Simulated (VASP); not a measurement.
# LuZrH2 (a cell with a defect) in VASP: further runs

One crystal, LuZrH2 (a cell with a defect), is run at these levels: PBE; tasks: single point.

Everything below comes from runs of VASP 6.6.1. Logs are shortened: lines on timing, memory, paths and dates and some standing lists are left out, and cuts for length are marked.

## 1. The crystal as given

The cell holds a defect, 4 atoms: a = 4.145 Å, b = 3.925 Å, c = 3.949 Å, α = 114.81°, β = 117.75°, γ = 99.10°.

The cell was built by a generator and needn't be a form met in nature.

## 2. Single point, PBE

INCAR reads:

```
ALGO = Normal
EDIFF = 1E-6
ENCUT = 520
GGA = PE
ISIF = 2
ISMEAR = -1
LASPH = T
LCHARG = F
LREAL = F
LWAVE = F
NBANDS = 28
NELM = 100
PREC = Accurate
SIGMA = 0.05
```

KPOINTS reads:

```
k-points
0
Gamma
  4 5 5
```

POSCAR reads:

```
LuZrH2
1.0
   -2.2610090000      2.1851110000      2.7001980000
    2.1077550000     -2.1298810000      2.5352470000
    2.1305500000      1.9994220000     -2.6565000000
Zr H Lu
1 2 1
Direct
    0.0684994694      0.0229086843      0.0657159056
    0.8285930177      0.2520829787      0.5454676547
    0.2553961512      0.7584096421      0.4790886303
    0.6594597341      0.4883679969      0.1194810292
```

Potentials or basis: VASP PAW PBE potentials, release 64 (Zr_sv, H, Lu).

On the command line:

```console
$ cat potpaw_PBE.64/Zr_sv/POTCAR potpaw_PBE.64/H/POTCAR potpaw_PBE.64/Lu/POTCAR > POTCAR
$ mpirun -np 1 vasp_std > vasp.out
```

OUTCAR:

```text
EDIFF = 1E-6
   ENCUT = 520
   GGA = PE
   ISIF = 2
   ISMEAR = -1
   LASPH = T
   LREAL = F
   NELM = 100
   PREC = Accurate

 ion  position               nearest neighbor table
   1  0.068  0.023  0.066-   3 2.20   4 2.63   4 2.68   4 2.69   4 2.76   4 3.06   4 3.46
   2  0.829  0.252  0.545-   4 2.14
   3  0.255  0.758  0.479-   4 1.97   1 2.20
   4  0.659  0.488  0.119-   3 1.97   2 2.14   1 2.63   1 2.68   1 2.69   1 2.76   1 3.06   1 3.46

  LATTYP: Found a triclinic cell.
 ALAT       =     3.9489142668
 B/A-ratio  =     1.4616663954
 C/A-ratio  =     0.9939723675
 COS(alpha) =     0.0076353025
 COS(beta)  =     0.4195333400
 COS(gamma) =     0.7486384050

  Lattice vectors:

 A1 = (  -2.1305500000,  -1.9994220000,   2.6565000000)
 A2 = (  -4.1078460000,  -4.0540740000,   0.0775550000)
 A3 = (   2.1077550000,  -2.1298810000,   2.5352470000)

Analysis of symmetry for initial positions (statically):
=====================================================================
 Subroutine PRICEL returns:
 Original cell was already a primitive cell.

 Routine SETGRP: Setting up the symmetry group for a
 triclinic supercell.

 Subroutine GETGRP returns: Found  1 space group operations
 (whereof  1 operations were pure point group operations)
 out of a pool of  2 trial point group operations.

The static configuration has the point symmetry C_1 .

Analysis of symmetry for dynamics (positions and initial velocities):
=====================================================================
 Subroutine PRICEL returns:
 Original cell was already a primitive cell.

 Routine SETGRP: Setting up the symmetry group for a
 triclinic supercell.

 Subroutine GETGRP returns: Found  1 space group operations
 (whereof  1 operations were pure point group operations)
 out of a pool of  2 trial point group operations.

The dynamic configuration has the point symmetry C_1 .

 Subroutine INISYM returns: Found  1 space group operations
 (whereof  1 operations are pure point group operations),
 and found     1 'primitive' translations

----------------------------------------------------------------------------------------

                                     Primitive cell

  volume of cell :      46.3385

  direct lattice vectors                    reciprocal lattice vectors
    -2.261009000  2.185111000  2.700198000     0.012710820  0.237399215  0.188873424
     2.107755000 -2.129881000  2.535247000     0.241777023  0.005469828  0.198025420
     2.130550000  1.999422000 -2.656500000     0.243661285  0.246524468  0.004531901

  length of vectors
     4.144627971  3.925111663  3.948914267     0.303633204  0.312570176  0.346649208

  position of ions in fractional coordinates (direct lattice)
     0.068499469  0.022908684  0.065715906
     0.828593018  0.252082979  0.545467655
     0.255396151  0.758409642  0.479088630
     0.659459734  0.488367997  0.119481029

  ion indices of the primitive-cell ions
   primitive index   ion index
                 1           1
                 2           2
                 3           3
                 4           4

----------------------------------------------------------------------------------------

 KPOINTS: k-points

Automatic generation of k-mesh.
 Grid dimensions read from file:
 generate k-points for:    4    5    5

 Generating k-lattice:

  Cartesian coordinates                     Fractional coordinates (reciprocal lattice)
     0.003177705  0.059349804  0.047218356     0.250000000  0.000000000  0.000000000
     0.048355405  0.001093966  0.039605084     0.000000000  0.200000000 -0.000000000
     0.048732257  0.049304894  0.000906380    -0.000000000  0.000000000  0.200000000

  Length of vectors
     0.075908301  0.062514035  0.069329842

  Shift w.r.t. Gamma in fractional coordinates (k-lattice)
     0.000000000  0.000000000  0.000000000

 Subroutine IBZKPT returns following result:
 ===========================================

 Found     51 irreducible k-points:

 Following reciprocal coordinates:
            Coordinates               Weight
  0.000000  0.000000  0.000000      1.000000
  0.250000  0.000000  0.000000      2.000000
  0.500000  0.000000  0.000000      1.000000
  0.000000  0.200000 -0.000000      2.000000
  0.250000  0.200000  0.000000      2.000000
  0.500000  0.200000 -0.000000      2.000000
[... 16 lines left out ...]
 -0.250000  0.400000  0.200000      2.000000
  0.000000 -0.400000  0.200000      2.000000
 [... further k-points ...]
   k-points           NKPTS =     51   k-points in BZ     NKDIM =     51   number of bands    NBANDS=     28
   number of dos      NEDOS =    301   number of ions     NIONS =      4
   total plane-waves  NPLWV =  28800
   dimension x,y,z NGX =    32 NGY =   30 NGZ =   30
   dimension x,y,z NGXF=    64 NGYF=   60 NGZF=   60
   ions per type =               1   2   1
   NGX,Y,Z   is equivalent  to a cutoff of  12.84, 12.71, 12.63 a.u.
   NGXF,Y,Z  is equivalent  to a cutoff of  25.67, 25.41, 25.26 a.u.
 SYSTEM =  unknown system
   PREC   = accura    normal or accurate (medium, high low for compatibility)
   ISTART =      0    job   : 0-new  1-cont  2-samecut
   ICHARG =      2    charge: 1-file 2-atom 10-const
   ISPIN  =      1    spin polarized calculation?
   LNONCOLLINEAR =      F non collinear calculations
   LSORBIT =      F    spin-orbit coupling
   LASPH  =      T    aspherical Exc in radial PAW
   ENCUT  =  520.0 eV  38.22 Ry    6.18 a.u.   7.71  7.30  7.34*2*pi/ulx,y,z
   NELM   =    100;   NELMIN=  2; NELMDL= -5     # of ELM steps
   EDIFF  = 0.1E-05   stopping-criterion for ELM
   LREAL  =      F    real-space projection
   EDIFFG = 0.1E-04   stopping-criterion for IOM
   NSW    =      0    number of steps for IOM
   IBRION =     -1    ionic relax: 0-MD 1-quasi-New 2-CG
   NFREE  =      0    steps in history (QN), initial steepest desc. (CG)
   ISIF   =      2    stress and relaxation
   ISYM   =      2    0-nonsym 1-usesym 2-fastsym
   POTIM  = 0.5000    time-step for ionic-motion
   TEBEG  =    0.0;   TEEND  =   0.0 temperature during run
   PSTRESS=    0.0 pullay stress
   NELECT =      39.0000    total number of electrons
   NUPDOWN=      -1.0000    fix difference up-down
   EMIN   =  10.00;   EMAX   =-10.00  energy-range for DOS
   EFERMI =   0.00;   METHOD = LEGACY
   ISMEAR =    -1;   SIGMA  =   0.05  broadening in eV -4-tet -1-fermi 0-gaus
   EFERMI_NEDOS =   21; number of points for ismear=-14 and -15
   IALGO  =     38    algorithm
   IMIX   =      4    mixing-type and parameters
     AMIX     =   0.40;   BMIX     =  1.00
     AMIX_MAG =   1.60;   BMIX_MAG =  1.00
  volume/ion in A,a.u.               =      11.58        78.18
  Fermi-wavevector in a.u.,A,eV,Ry     =   1.545666  2.920886 32.505465  2.389084
  Thomas-Fermi vector in A             =   2.651012
   LORBIT       =      0    0 simple, 1 ext, 2 COOP (PROOUT), +10 PAW based schemes
   GGA     = PE    functional components
   LHFCALC =     F    Hartree Fock is set to
   AEXX    =    0.0000 exact exchange contribution
   IVDW    =     0    specifies the selected vdW correction
   LEPSILON=     F    determine dielectric tensor
   LRPA    =     F    only Hartree local field effects (RPA)
 non-spin polarized calculation
  energy-cutoff  :      520.00
  volume of cell :       46.34
 maximum number of plane-waves:      1259
 NGX is ok and might be reduce to    32
   NGX = 15   NGY = 15   NGZ = 15

 number of electron      39.0000004 magnetization

 Free energy of the ion-electron system (eV)
  ---------------------------------------------------
  ext. energy  EPLUGINS =         0.00000000
  ---------------------------------------------------
  free energy    TOTEN  =       -17.25666345 eV

  energy without entropy =      -17.24064242  energy(sigma->0) =      -17.24865293

 E-fermi :   6.8287     XC(G=0): -11.9079

 val. band max:        6.8046393505   @ k =   0.5000   0.4000   0.2000
 cond. band min:       6.8853612814   @ k =   0.0000   0.0000   0.2000
 fundamental gap:      0.0807219309
 Fermi energy:         6.8287064177

 k-point     1 :       0.0000    0.0000    0.0000
  band No.  band energies     occupation
      1     -48.9646      2.00000
      2     -41.8522      2.00000
      3     -20.9169      2.00000
      4     -20.3760      2.00000
      5     -20.2004      2.00000
      6     -19.5041      2.00000
[... 20 lines left out ...]
     27      14.9832      0.00000
     28      16.5478      0.00000

 k-point     2 :       0.2500    0.0000    0.0000
  band No.  band energies     occupation
      1     -48.9598      2.00000
      2     -41.8562      2.00000
      3     -20.6841      2.00000
      4     -20.4211      2.00000
      5     -20.1762      2.00000
      6     -19.5922      2.00000
[... 20 lines left out ...]
     27      13.7148      0.00000
     28      14.6315      0.00000

 k-point     3 :       0.5000    0.0000    0.0000
  band No.  band energies     occupation
      1     -48.9549      2.00000
      2     -41.8603      2.00000
      3     -20.4752      2.00000
      4     -20.2198      2.00000
      5     -20.1461      2.00000
      6     -19.8303      2.00000
[... 20 lines left out ...]
     27      12.0778      0.00000
     28      13.3765      0.00000

 k-point     4 :       0.0000    0.2000   -0.0000
  band No.  band energies     occupation
      1     -48.9606      2.00000
      2     -41.8552      2.00000
      3     -20.7846      2.00000
      4     -20.4195      2.00000
      5     -20.2196      2.00000
      6     -19.4847      2.00000
[... 578 lines left out ...]
     27      12.9275      0.00000
     28      14.6300      0.00000

 k-point    23 :      -0.2500    0.4000    0.2000
  band No.  band energies     occupation
      1     -48.9530      2.00000
      2     -41.8570      2.00000
      3     -21.0872      2.00000
      4     -20.5901      2.00000
      5     -20.2731      2.00000
      6     -19.4979      2.00000
[... 20 lines left out ...]
     27      12.6862      0.00000
     28      14.6465      0.00000

 k-point    24 :       0.0000   -0.4000    0.2000
  band No.  band energies     occupation
      1     -48.9560      2.00000
      2     -41.8589      2.00000
      3     -20.5731      2.00000
      4     -20.4080      2.00000
      5     -20.3143      2.00000
      6     -19.6688      2.00000
[... 20 lines left out ...]
     27      12.8480      0.00000
     28      14.4434      0.00000

 [... further k-points ...]
[... 5 lines left out ...]
  --------------------------------------------------------------------------------------
  -------------------------------------------------------------------------------------
  Total        3.8431163      3.0171182     10.0483237      0.2737286      1.1448614     -1.1462219
  in kB      132.8777349    104.3184220    347.4259902      9.4643089     39.5841755    -39.6312164
  external PRESSURE =     194.8740490 kB  Pullay stress =       0.0000000 kB

 VOLUME and BASIS-vectors are now :
 -----------------------------------------------------------------------------
  energy-cutoff  :      520.00
  volume of cell :       46.34
      direct lattice vectors                 reciprocal lattice vectors
    -2.261009000  2.185111000  2.700198000     0.012710820  0.237399215  0.188873424
     2.107755000 -2.129881000  2.535247000     0.241777023  0.005469828  0.198025420
     2.130550000  1.999422000 -2.656500000     0.243661285  0.246524468  0.004531901

 POSITION                                       TOTAL-FORCE (eV/Angst)
 -----------------------------------------------------------------------------------
      0.03342      0.23228      0.06847        -0.455926      2.052533      0.562305
     -0.17998      2.36428      1.42742        -0.025777      0.250939     -0.254622
      2.04181     -0.09935      1.33968        -0.012891      0.567777      0.723947
     -0.20712      0.63972      2.70140         0.494594     -2.871249     -1.031631
 -----------------------------------------------------------------------------------
    total drift:                                0.000220     -0.000294      0.000322

  FREE ENERGIE OF THE ION-ELECTRON SYSTEM (eV)
  ---------------------------------------------------
  free  energy   TOTEN  =       -17.2566634485 eV

  energy  without entropy=      -17.2406424210  energy(sigma->0) =      -17.24865293
```

Wall time 55 s (1 thread of Intel Xeon Platinum 8259CL at 2.50GHz (Skylake/Cascade Lake), shared host); peak memory 0.23 GiB.

Results:

```yaml
Free_energy: -17.2567 eV
Pressure: 19.5 GPa
Largest_force: 3.091 eV/Å
Band_gap_on_the_k_mesh: none (metal or under the smearing width)
```

Forces in eV/Å, atoms in the order of the input:
```
Zr  -0.456  2.053  0.562
H   -0.026  0.251 -0.255
H   -0.013  0.568  0.724
Lu   0.495 -2.871 -1.032
```

Stress tensor (GPa, compression positive):
```
13.29  0.95 -3.96
 0.95 10.43  3.96
-3.96  3.96 34.74
```

Levels at points of the mesh, in eV from the Fermi level:
| k point | band 15 | band 16 | band 17 | band 18 | band 19 | band 20 | band 21 | band 22 | band 23 | band 24 |
| --- | --- | --- | --- | --- | --- | --- | --- | --- | --- | --- |
| (0.00, 0.00, 0.00) | -4.80 | -4.78 | -3.79 | -2.75 | -1.57 | -1.44 | -1.27 | -0.90 | 5.37 | 6.13 |
| (0.50, 0.00, 0.00) | -4.81 | -4.79 | -4.76 | -0.86 | -0.05 | 0.45 | 0.68 | 1.95 | 2.33 | 3.01 |

Caveat: the k mesh is coarse (spacing up to 0.48 Å⁻¹), so the values aren't converged; so large a pressure means that the cell lies far from this level's equilibrium, or that cutoff or potentials fall short. Spin-orbit coupling is left out, which matters for the levels of Lu.

[end of part 1 of 2]
